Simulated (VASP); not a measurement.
A run of VASP 6.6.1 is set up as follows.

POSCAR

```
NaCaSc
1.0
   -0.0241800000      4.2875440000      0.0615710000
    4.2235920000     -0.0241800000     -0.0073600000
    2.1132270000      2.0185740000     -8.1535900000
Sc Ca Na
2 2 2
Direct
    0.4870680000      0.0045060000      0.0026390000
    0.9908110000      0.4482850000      0.0118870000
    0.3063680000      0.3471620000      0.3606270000
    0.6685960000      0.6347100000      0.6551600000
    0.1208020000      0.1572700000      0.7407500000
    0.8938010000      0.8765410000      0.2603520000
```

Contents of INCAR.step1:

```
ALGO = Normal
EDIFF = 1E-5
ENCUT = 520
GGA = PE
ISIF = 2
ISMEAR = -1
LASPH = T
LREAL = F
LWAVE = T
NBANDS = 37
NELM = 100
PREC = Accurate
SIGMA = 0.0602
```

File INCAR.step2:

```
ALGO = Normal
EDIFF = 1E-6
ENCUT = 520
GGA = PE
HFSCREEN = 0.2079
ISIF = 2
ISMEAR = -1
ISTART = 1
LASPH = T
LCHARG = T
LELF = T
LHFCALC = T
LREAL = F
LVHAR = T
LWAVE = F
NBANDS = 37
NELM = 100
PREC = Accurate
PRECFOCK = Fast
SIGMA = 0.0602
```

File KPOINTS:

```
k-points
0
Gamma
  3 3 1
```

Potentials or basis: VASP PAW PBE potentials, release 64 (Sc_sv, Ca_sv, Na_pv).

Command:

```bash
$ cat potpaw_PBE.64/Sc_sv/POTCAR potpaw_PBE.64/Ca_sv/POTCAR potpaw_PBE.64/Na_pv/POTCAR > POTCAR
$ cp INCAR.step1 INCAR
$ mpirun -np 1 vasp_std > vasp.out
$ cp INCAR.step2 INCAR
$ mpirun -np 1 vasp_std > vasp.out
```

(1) Predict the pressure.

(2) What does it give for the largest force?

(3) Predict the band gap on the k mesh.

Results:

(1) 12.8 GPa.

(2) 1.860 eV/Å.

(3) none (metal or under the smearing width).

Caveat: the k mesh is coarse (spacing up to 0.77 Å⁻¹), so the values aren't converged, least of all with exact exchange; the PAW data sets were made with another functional, which shifts forces and pressure a little.

The HSE06 single point behind this (6 atoms in its input) took 17 min of wall time on one MPI rank of Intel Xeon Platinum 8175M (Skylake/Cascade Lake). The host was shared with other jobs.
